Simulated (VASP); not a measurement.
These are r2SCAN meta-GGA, VASP's PBE PAW potentials (set 64) (plane waves; VASP) values and carry that method's errors. For the first row: Settings: 400 eV cut-off, 9×9×13 Γ-centred mesh, tetrahedra with Blöchl corrections, potentials Mo_sv Si.

| system | energy (eV/atom) |
|---|---|
| Si2Mo (relaxed from the AlB2 structure, space group P6/mmm) | -14.3027 |
| Mo (bcc) | -26.0787 |
| Si (diamond) | -8.7749 |

The references are the elements' solids at the same level; no temperature or zero-point terms are added. The Si2Mo cell is hypothetical: the real compound, MoSi2, has a tetragonal structure.

Task: What is the formation energy per atom of Si2Mo in this hypothetical hexagonal structure?

Result: The references average (1×(-26.0787) + 2×(-8.7749))/3 = -14.5428 eV, so the formation energy is -14.3027 − (-14.5428) = 0.240 eV/atom.
